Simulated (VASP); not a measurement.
Data:

```
CELL_PARAMETERS angstrom
      1.81818    -3.14918     0.00000
      1.81818     3.14918     0.00000
      0.00000     0.00000     5.48480
ATOMIC_POSITIONS crystal
  Mn 0.00000 0.00000 0.50000
  Mn 0.00000 0.00000 0.00000
  As 0.33333 0.66667 0.25000
  As 0.66667 0.33333 0.75000
```
Starting moments (μB, in the order of the record's atoms Mn Mn As As): 2.8 2.8 -0.1 -0.1.

Computed with PBE GGA with D3 dispersion (Becke-Johnson damping), VASP's PBE PAW potentials (set 64) (plane waves; VASP). Settings: 520 eV cut-off, 10×10×6 Γ-centred mesh, first-order Methfessel-Paxton smearing of 0.10 eV, potentials Mn_pv As.

Question: Give the stress tensor in GPa (positive for a compressed cell).

Answer: 
```
-3.25   0.00   0.00
 0.00  -3.25   0.00
 0.00   0.00  -3.32
```
The pressure is its mean diagonal, -3.27 GPa.

The compound is MnAs in the NiAs type structure. This cell is one point of a volume scan, at 1.03 of the reference volume.
